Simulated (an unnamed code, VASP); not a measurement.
## TeH2 (H2Te molecule) in two plane-wave programs

One calculation is typed for both programs; each brings its own data sets. How far apart do they land? Of the first pair: The structure shown is the start of the unnamed-code relaxation below; VASP solves that cell, so the two are compared at the walk's first step.

Main program and level: unnamed code; plane waves, with VASP 6.6.1 beside it; HSE06.

### 1. Set-up

The cell holds 3 atoms: 1 Te and 2 H. Its edges and angles: a = 11.000 Å, b = 11.500 Å, c = 12.000 Å, α = 90.0°, β = 90.0°, γ = 90.0°. Vacuum lies along a, b and c.

### 2. The unnamed code: relaxation, HSE06

The unnamed code runs on its default PAW (the set named soft_2) files.

The two programs are compared at the cell with which this relaxation starts, whose forces are those of its first step.

Input file input.yaml:

```yaml
crystal:
  lattice:
    - [11.0, 0.0, 0.0]
    - [0.0, 11.5, 0.0]
    - [0.0, 0.0, 12.0]
  atoms:
    - { symbol: Te, position: [0.5, 0.5, 0.5657775636] }
    - { symbol: H, position: [0.5, 0.6025875651, 0.4671107182] }
    - { symbol: H, position: [0.5, 0.3974124349, 0.4671107182] }
basis:
  ecutwfc: 420
  xc_grid: 2
hamiltonian:
  xc: hse06
kpoints:
  mp_grid: { grid: [1, 1, 1] }
scf:
  occupations: { method: fixed }
  max_iter: 150
output:
  forces: true
relax:
  f_tol: 0.01
  max_steps: 60
checkpoint:
  write: "../hse06.run"
  compress: false
  write_wavefunctions: false
  write_every: 100000
```

On the command line:

```console
> dft run input.yaml --threads 4 --pin off --max-ram 5652MiB --backend cpu --events-out ev --progress --plain --runs-dir out
```

Numbers of over 12 decimals in the logs are rounded to 6 here.

Log:

```text
exact exchange: scf.exx.singularity resolves to wigner_seitz, which cuts the screened interaction at the faces of the exchange supercell's Wigner-Seitz cell, so that each pair interacts once, at the shortest of its separations (the periodic images that this leaves out come, for a point-like exchange hole, to about 0.002 eV on a filled level). The cut falls within the interaction's reach, and what an exchange supercel [...]
Engine: dft, aarch64-unknown-linux-gnu
Pseudopotentials: kind: paw
Pseudopotential: Te, paw, valence charge 16, recommended cutoff 420 eV (normal), Te.paw
Pseudopotential: H, paw, valence charge 1, recommended cutoff 420 eV (normal), H.paw
Functional definition: HSE06
  parameter a = 0.25
  parameter omega = 0.11/bohr
  exchange = pbe_x - a*pbe_x_sr(omega) + a*exact_x_sr(omega)
  correlation = pbe_c
davidson cushion auto → on  (no smearing: the cushion is to keep the highest requested band from converging to the state above it; pin scf.eigensolver.cushion to override)
Crystal: 3 atoms, lattice volume = 1518.000 Å³
Basis set: ecut = 420 eV, 29699 PW (Γ), exchange–correlation on 150×160×162 points (8 copies of the dense FFT grid, shifted against one another)
Bands: 13, of which v1, the nominal top of the filled ones, is band 9 counted from 1 (8 counted from 0)
Symmetry: 4 space group operations
Space group: Pmm2 (ITA 25), of the structure as read, at distance tolerance 1.1e-4 Å
k-points: 1
Non-local potential: Te, projectors of the file, l = 0: 2, l = 1: 2, l = 2: 2, l = 3: 2
Non-local potential: H, projectors of the file, l = 0: 2, l = 1: 1
PAW form: soft (Blöchl's): semilocal exchange-correlation on the pseudo side does not see the compensation charge
PAW frozen core: Te, regenerated for the run's functional, and the local potential with it (the file was generated under x = pbe(κ = 0.804, μ = 0.219515), c = pbe(β = 0.066725))
PAW one-centre angular grid: Te, 590 points (default); XC on 64 Gauss nodes
PAW one-centre angular grid: H, 110 points (default); XC on 64 Gauss nodes
Initial density: superposition of atomic densities (neutral atoms: chi_scale 0, normalization atom), corrected by the library's trained network
Initial wavefunctions: pseudopotential atomic-orbital guess
Functional: x = pbe(κ = 0.804, μ = 0.219515), c = pbe(β = 0.066725), warm-up for x = pbe(κ = 0.804, μ = 0.219515) + 0.25 (exact − pbe) at short range (hse, ω = 0.207870 Å⁻¹), c = pbe(β = 0.066725); HSE06 as pw.x's `hse` composes it (authors' and Libxc's form: `xc: wpbeh`)
SCF iter   1: F=—  HF=-7010.910839 eV  |F-HF|=—  |Δ(HF+E_count)|=         —  Δρ=6.38e-4  dr2=1.32e-2  ethr=1.77e-3  ⟨swp⟩=15.0  Hψ=85  notcnv=0
preconditioner: auto → none  [insulator: Δε(μ)=3.945 eV  Ē_g=7.120 eV  n_scr=56 (ndim 8)  ℏωp=2.3 eV  f_vac=0.899]
SCF iter   2: F=—  HF=-7010.914164 eV  |F-HF|=—  |Δ(HF+E_count)|=   3.33e-3  Δρ=2.60e-4  dr2=1.59e-3  ethr=7.36e-5  ⟨swp⟩=5.0  Hψ=42  notcnv=0  defer=2
SCF iter   3: F=—  HF=-7010.916225 eV  |F-HF|=—  |Δ(HF+E_count)|=   2.06e-3  Δρ=1.00e-4  dr2=2.54e-4  ethr=8.84e-6  ⟨swp⟩=5.0  Hψ=43  notcnv=0  defer=3
iter 4 solved again at ethr=4.26e-8 eV; its pass at ethr=1.41e-6 eV (dr2=7.67e-6 eV) is discarded
SCF iter   4: F=—  HF=-7010.917097 eV  |F-HF|=—  |Δ(HF+E_count)|=   8.73e-4  Δρ=2.40e-5  dr2=8.16e-6  ethr=4.26e-8  ⟨swp⟩=4.0  Hψ=85  notcnv=0  defer=4
SCF iter   5: F=—  HF=-7010.917168 eV  |F-HF|=—  |Δ(HF+E_count)|=   7.10e-5  Δρ=3.87e-6  dr2=2.33e-7  ethr=4.26e-8  ⟨swp⟩=4.0  Hψ=41  notcnv=0  defer=4
SCF iter   6: F=-7010.917170 eV  HF=-7010.917170 eV  |F-HF|=3.99e-8  |Δ(HF+E_count)|=   1.26e-6  Δρ=1.16e-6  dr2=1.88e-8  ethr=1.29e-9  ⟨swp⟩=4.0  Hψ=47  notcnv=0  defer=4
SCF 1 converged in 6 iterations: F = -7010.917170 eV  dr2 = 1.88e-8
  greatest PAW one-centre occupation: 0.998 electrons in one spin orbital (limit 2), on the Te atom at site 0 (counted from 0), in its partial waves of l = 2
Initial density: handed on by an earlier stage of this run
Initial wavefunctions: those handed on with the density
[...]
preconditioner: auto → none  [insulator: Δε(μ)=5.100 eV  Ē_g=8.266 eV  n_scr=56 (ndim 8)  ℏωp=2.3 eV  f_vac=0.905]
SCF iter   2: F=-7015.444929 eV  HF=-7015.444929 eV  |F-HF|=2.09e-11  |Δ(HF+E_count)|=   9.03e-8  Δρ=4.45e-7  dr2=1.71e-9  ethr=1.15e-9  ⟨swp⟩=5.0  Hψ=44  notcnv=0  defer=1
SCF 6 converged in 2 iterations: F = -7015.444929 eV  dr2 = 1.71e-9
  Residual-converged pass: ⟨swp⟩=4.0  Hψ=39  notcnv=0  max |occ|·‖R‖ = 1.1e-6 eV (tolerance 1.4e-6 eV)  dr2=1.85e-9  dr2_onsite=6.14e-10  max |Δocc| = 0.0e0
hybrid outer 3: dexx = +2.822e-9 eV, tail = 4.71e-9 eV, Δε = 1.93e-4 eV (about 5.09e-5 eV left of the loop's levels), ΔF = 4.15e-3 eV/Å (tail 5.06e-3)
relax step   2: F+E_penalty+E_count = -7015.44492899 eV  Δ(F+E_penalty+E_count) = -2.576e-3 eV  max|allowed force component| = 2.401e-1 eV/Å  Δτ_max = 0.0208 Å  (11 SCF iters, dr2 threshold 9.32e-6 eV, accepted)
[...]
relax step   3: F+E_penalty+E_count = -7015.44642637 eV  Δ(F+E_penalty+E_count) = -1.497e-3 eV  max|allowed force component| = 8.044e-3 eV/Å  Δτ_max = 0.0100 Å  (9 SCF iters, dr2 threshold 3.60e-6 eV, accepted)
[...]
relax step   4: F+E_penalty+E_count = -7015.44642638 eV  Δ(F+E_penalty+E_count) = -4.813e-9 eV  max|allowed force component| = 8.023e-3 eV/Å  Δτ_max = 0.0000 Å  (5 SCF iters, accepted)
hybrid SCF converged: 2 outer / 5 inner (+0 warm-up), last move |dexx| = 6.08e-11 eV, tail = 7.05e-11 eV
Stability not checked: this state was not tested for a lower state beside it, because the functional holds exact exchange (a hybrid, or Hartree-Fock), whose exchange loop this test does not read (fock_operator; see scf.lower_state_search)
Free energy (F): -7015.446426 eV
Frozen-core exchange: fock
Harris-Foulkes:  -7015.446426 eV  (|F-HF|=1.82e-11)
Internal energy: -7015.446426 eV  (E = F + TS)
E sigma→0 (E₀):  -7015.446426 eV
Fermi energy:    -5.888014 eV
--- Per-component energies (eV) ---
  E_band       = -519.991576
  E_kinetic    = 204.751863
  E_local      = -3755.044744  (includes V_loc(G=0)·N_el)
  E_nonlocal   = -308.166564
  E_hartree    = 1940.904945
  E_xc         = -113.243944
  E_vxc        = -100.358754  (∫ρ·V_xc dr)
  E_exx        = -48.603624  (= α·E_x^exact, valence–valence)
  E_paw        = -4647.171581  (= ΣΔE_a)
  E_vpaw       = -345.773622  (= ΣTr[D̂ρ^β])
  E_aug_tail   = -0.002327  (compensation charges beyond the density's cutoff)
  E_ewald      = -288.689741
  E_core_change = -0.180709  (= ΣΔE_core)
  E_smearing   = -0.000000  (= −TS)
  E_closure    = 0.000000  (closes the sum)
  Σ components = -7015.446426   (vs F -7015.446426, Δ=9.09e-13)
--- Forces (eV/Å), atoms counted from 1 ---
  atom   1  Te     0.00000000     0.00000000     0.00320510
  atom   2  H      0.00000000     0.00802349    -0.00159337
  atom   3  H      0.00000000    -0.00802349    -0.00159337
  max |Σ_I F_I| component: 1.84e-5 eV/Å
--- Band table (eV) ---
  k-point 0: bands = [... 5 lower, -17.2637, -10.1538, -8.7504, -5.8880, -0.8423, -0.6080]
  guard bands above this table: 2 of the run's 13 bands. The solve was not asked for them (output.publish_guard_bands: true or output.eigenvalues: true publishes all)
--- Relaxed structure (4 steps of the walk, 4 accepted, 0 SCFs on fresh bases) ---
  F+E_penalty+E_count = -7015.44642638 eV   max|allowed force component| = 8.023e-3 eV/Å
  atoms:
    - { symbol: Te, position: [0.5, 0.5, 0.564875] }
    - { symbol: H, position: [0.5, 0.602071, 0.467562] }
    - { symbol: H, position: [0.5, 0.397929, 0.467562] }
```

Run time: 21 s. Hardware: 4 threads of Arm Neoverse V2, shared host; peak memory 1.5 GiB.

The column dr2 measures how far the density is from self-consistency, as an energy; F and HF (Harris–Foulkes) agree once it is small.

### 3. VASP: single point, HSE06, start cell, pair 1

The same cell, functional and mesh now go to VASP, with its own data sets.

Lines of VASP's logs that name or quote its potential files are left out.

The run reads the wave functions of an earlier VASP run, which isn't shown here.

Input file INCAR:

```
SYSTEM = TeH2
PREC = Accurate
ENCUT = 910
EDIFF = 1E-06
NELM = 100
ISMEAR = 0
SIGMA = 0.01
LREAL = .FALSE.
ALGO = Normal
LHFCALC = .TRUE.
AEXX = 0.25
GGA = PE
HFSCREEN = 0.208
LASPH = .TRUE.
NBANDS = 10
PRECFOCK = Fast
LORBIT = 11
LWAVE = .FALSE.
LCHARG = .FALSE.
ISIF = 2
```

Input file POSCAR:

```
TeH2
1.0
   11.0000000000      0.0000000000      0.0000000000
    0.0000000000     11.5000000000      0.0000000000
    0.0000000000      0.0000000000     12.0000000000
Te H
1 2
Direct
    0.5000000000      0.5000000000      0.5657775833
    0.5000000000      0.6025875652      0.4671107500
    0.5000000000      0.3974124348      0.4671107500
```

Input file KPOINTS:

```
Automatic mesh
0
Gamma
1 1 1
0 0 0
```

The projector-augmented-wave data sets are Te and H_h (PBE family, release 64).

On the command line:

```console
> export OMP_NUM_THREADS=3
> mpirun -np 1 vasp_gam
```

Log:

```text
[banner, memory and clock lines left out]
running    1 mpi-ranks, on    1 nodes
 distrk:  each k-point on    1 cores,    1 groups
 distr:  one band on    1 cores,    1 groups
 Offloading initialized ...    1 GPUs detected
 POSCAR found type information on POSCAR TeH
 POSCAR found :  2 types and       3 ions
 LDA part: xc-table for (Slater+PW92), standard interpolation
 found WAVECAR, reading the header
 POSCAR, INCAR and KPOINTS ok, starting setup
 FFT: planning ... GRIDC
 FFT: planning ... GRID_SOFT
 FFT: planning ... GRID
 reading WAVECAR
 the WAVECAR file was read successfully
 initial charge from wavefunction
 entering main loop
       N       E                     dE             d eps       ncg     rms          rms(c)
DAV:   1    -0.109724937494E+02   -0.10972E+02   -0.99754E-01    28   0.689E+00    0.134E+01
DAV:   2    -0.109763020982E+02   -0.38083E-02   -0.57419E-03    28   0.515E-01    0.866E+00
DAV:   3    -0.109759720185E+02    0.33008E-03   -0.13563E-04    30   0.627E-02    0.524E+00
DAV:   4    -0.109758210852E+02    0.15093E-03   -0.50942E-05    28   0.356E-02    0.315E+00
DAV:   5    -0.109757647650E+02    0.56320E-04   -0.21526E-05    32   0.238E-02    0.189E+00
DAV:   6    -0.109757473582E+02    0.17407E-04   -0.83181E-06    36   0.149E-02    0.113E+00
DAV:   7    -0.109757464041E+02    0.95406E-06   -0.34190E-06    36   0.952E-03
   1 F= -.10975746E+02 E0= -.10975746E+02  d E =-.650323E-27
```

Parts of OUTCAR (step 3):

```text
ion  position               nearest neighbor table
   1  0.500  0.500  0.566-   2 1.67   3 1.67
   2  0.500  0.603  0.467-   1 1.67
   3  0.500  0.397  0.467-   1 1.67

  LATTYP: Found a simple orthorhombic cell.
 ALAT       =    11.0000000000
 B/A-ratio  =     1.0454545455
 C/A-ratio  =     1.0909090909

 Subroutine GETGRP returns: Found  4 space group operations
 (whereof  4 operations were pure point group operations)

The static configuration has the point symmetry C_2v.

 Found      1 irreducible k-points:

   k-points           NKPTS =      1   k-points in BZ     NKDIM =      1   number of bands    NBANDS=     10

   dimension x,y,z NGX =   108 NGY =  120 NGZ =  120
   dimension x,y,z NGXF=   216 NGYF=  240 NGZF=  240

   ENCUT  =  910.0 eV  66.88 Ry    8.18 a.u.  27.06 28.29 29.52*2*pi/ulx,y,z

   NELECT =       8.0000    total number of electrons

 k-points in reciprocal lattice and weights: Automatic mesh
   0.00000000  0.00000000  0.00000000       1.000

  exchange ACFDT corr.  =         0.00000000  see jH, gK, PRB 81, 115126

 average (electrostatic) potential at core
       1 -94.7390       2 -40.9147       3 -40.9147

 E-fermi :  -5.9047

 k-point     1 :       0.0000    0.0000    0.0000
  band No.  band energies     occupation
      1     -17.2751      2.00000
      2     -10.1755      2.00000
      3      -8.8467      2.00000
      4      -5.9805      2.00000
      5      -0.9856      0.00000
      6      -0.7711      0.00000
      7       0.3029      0.00000
      8       0.7080      0.00000
      9       0.7786      0.00000
    ...

  Total       -0.0089609     -0.3925305     -0.4424398      0.0000000      0.0000000      0.0000000
  in kB       -0.0094578     -0.4142974     -0.4669743      0.0000000      0.0000000      0.0000000
  external PRESSURE =      -0.2969098 kB  Pullay stress =       0.0000000 kB

  energy-cutoff  :      910.00
  volume of cell :     1518.00
      direct lattice vectors                 reciprocal lattice vectors
    11.000000000  0.000000000  0.000000000     0.090909091  0.000000000  0.000000000
     0.000000000 11.500000000  0.000000000     0.000000000  0.086956522  0.000000000
     0.000000000  0.000000000 12.000000000     0.000000000  0.000000000  0.083333333

 POSITION                                       TOTAL-FORCE (eV/Angst)
 -----------------------------------------------------------------------------------
      5.50000      5.75000      6.78933         0.000000      0.000000     -0.366131
      5.50000      6.92976      5.60533         0.000000     -0.163434      0.183066
      5.50000      4.57024      5.60533        -0.000000      0.163434      0.183066
 -----------------------------------------------------------------------------------
    total drift:                               -0.000000     -0.000001      0.002292

  FREE ENERGIE OF THE ION-ELECTRON SYSTEM (eV)
  ---------------------------------------------------
  free  energy   TOTEN  =       -10.9757464041 eV

  energy  without entropy=      -10.9757464041  energy(sigma->0) =      -10.97574640

 total charge
# of ion       s       p       d       tot
------------------------------------------
    1        1.330   2.178   0.051   3.560
    2        0.287   0.004   0.000   0.291
    3        0.287   0.004   0.000   0.291
--------------------------------------------------
tot          1.904   2.186   0.051   4.142
```

The run ends at a pressure of -0.03 GPa, with forces up to 0.37 eV/Å.

### 4. Differences

Known differences besides the potentials themselves: exact exchange at q = 0 is treated differently, which shows on coarse meshes; VASP keeps PBE cores, the unnamed code makes them for the functional; fixed occupations in the unnamed code, narrow Gaussian smearing in VASP; the data sets hold 18 valence electrons in the unnamed code (on its default PAW (the set named soft_2) files) and 8 in VASP; the cutoff is 420 eV in the unnamed code and 910 eV in VASP; VASP takes a coarser grid for exact exchange (PRECFOCK = Fast). Total energies have different zeros and are not compared.

Forces (eV/Å; atoms numbered as in POSCAR):

```csv
atom,"unnamed code x, y, z","VASP x, y, z"
Te1,"0.000, 0.000, -0.386","0.000, 0.000, -0.366"
H2,"0.000, -0.163, 0.193","0.000, -0.163, 0.183"
H3,"0.000, 0.163, 0.193","0.000, 0.163, 0.183"
```

The forces differ by 8.2 meV/Å r.m.s., which is 4.9 % of the r.m.s. force of 0.168 eV/Å (both taken over all components).

### 5. The unnamed code: relaxation, HSE06

This run makes the geometry at which the two programs are then compared.

The structure compared here is the end of the unnamed-code relaxation.

This is the run of step 2 again, met here at its other cell.

### 6. VASP: single point, HSE06, relaxed atoms in a fixed cell, pair 2

The same cell, functional and mesh now go to VASP, with its own data sets.

The run reads the wave functions of an earlier VASP run, which isn't shown here.

INCAR is that of step 3.

Input file POSCAR:

```
TeH2
1.0
   11.0000000000      0.0000000000      0.0000000000
    0.0000000000     11.5000000000      0.0000000000
    0.0000000000      0.0000000000     12.0000000000
Te H
1 2
Direct
    0.5000000000      0.5000000000      0.5648753581
    0.5000000000      0.6020712072      0.4675618210
    0.5000000000      0.3979287928      0.4675618210
```

KPOINTS is that of step 3.

Log:

```text
[... set-up lines as in an earlier step ...]
 entering main loop
       N       E                     dE             d eps       ncg     rms          rms(c)
DAV:   1    -0.109750717208E+02   -0.10975E+02   -0.99075E-01    22   0.692E+00    0.130E+01
DAV:   2    -0.109799448884E+02   -0.48732E-02   -0.16286E-02    32   0.108E+00    0.886E+00
DAV:   3    -0.109796455893E+02    0.29930E-03   -0.21470E-04    28   0.888E-02    0.548E+00
DAV:   4    -0.109794988515E+02    0.14674E-03   -0.44884E-05    32   0.362E-02    0.328E+00
[...]
DAV:  30    -0.109795262372E+02   -0.12568E-05   -0.21194E-09    36   0.804E-04    0.253E-04
DAV:  31    -0.109795273537E+02   -0.11165E-05   -0.17600E-09    36   0.799E-04    0.187E-04
DAV:  32    -0.109795283440E+02   -0.99025E-06   -0.14731E-09    36   0.796E-04
   1 F= -.10979528E+02 E0= -.10979528E+02  d E =-.163437E-39
```

Parts of OUTCAR (step 6):

```text
  Total       -0.0204387      0.0020569      0.0125312      0.0000000      0.0000000      0.0000000
  in kB       -0.0215720      0.0021709      0.0132261      0.0000000      0.0000000      0.0000000
  external PRESSURE =      -0.0020584 kB  Pullay stress =       0.0000000 kB

 POSITION                                       TOTAL-FORCE (eV/Angst)
 -----------------------------------------------------------------------------------
      5.50000      5.75000      6.77850         0.000000      0.000000      0.030821
      5.50000      6.92382      5.61074         0.000000      0.011478     -0.015411
      5.50000      4.57618      5.61074         0.000000     -0.011478     -0.015411
 -----------------------------------------------------------------------------------
    total drift:                               -0.000000      0.000000      0.000239

  FREE ENERGIE OF THE ION-ELECTRON SYSTEM (eV)
  ---------------------------------------------------
  free  energy   TOTEN  =       -10.9795283440 eV

  energy  without entropy=      -10.9795283440  energy(sigma->0) =      -10.97952834

[... 2 parts as in an earlier step ...]

[... 1 further part left out ...]
[key lines of the parts left out:]
E-fermi :  -5.8770
```

The run ends at a pressure of 0.00 GPa, with forces up to 0.031 eV/Å.

### 7. Differences

What differs besides the data sets and the points named for the pairs above, as far as they apply: the data sets hold 18 valence electrons in the unnamed code (on its default PAW (the set named soft_2) files) and 8 in VASP. Total energies have different zeros and are not compared.

The two programs side by side:

```
              quantity  unnamed  VASP  difference
gap on the k mesh (eV)   5.046  5.067      -0.022
```

The largest component of a force difference here is 28 meV/Å.

### 8. Results

```
r.m.s. force difference (single point, HSE06, start cell, pair 1)                            : 8.2 meV/Å
difference in gap on the k mesh (single point, HSE06, relaxed atoms in a fixed cell, pair 2) : -0.022 eV
r.m.s. force difference (single point, HSE06, relaxed atoms in a fixed cell, pair 2)         : 11 meV/Å
```

The r.m.s. force difference is 11 meV/Å (single point, HSE06, relaxed atoms in a fixed cell, pair 2), within the 12 meV/Å picked in this series as the mark of a large difference. The data sets hold unlike numbers of valence electrons (18 in the unnamed code and 8 in VASP), so part of the differences may come from the potentials. Such differences can come from data sets, numerical settings and the points named under the comparisons, not from the functional's error against experiment.

[Lines on the potential files, build, host, timing and source positions are cut from VASP's logs without a mark.]

[Logs are printed without paths, hosts, clocks, repeated set-up lines and the standing remarks that a program may print on its own settings, such as how far it seeks lower states.]

[Hosts, paths, dates, database ids (printed as entryN), source tags and the programs' standing remarks are cut or masked in the printed files.]

[VASP runs that did not converge can be left out without a line of their own.]
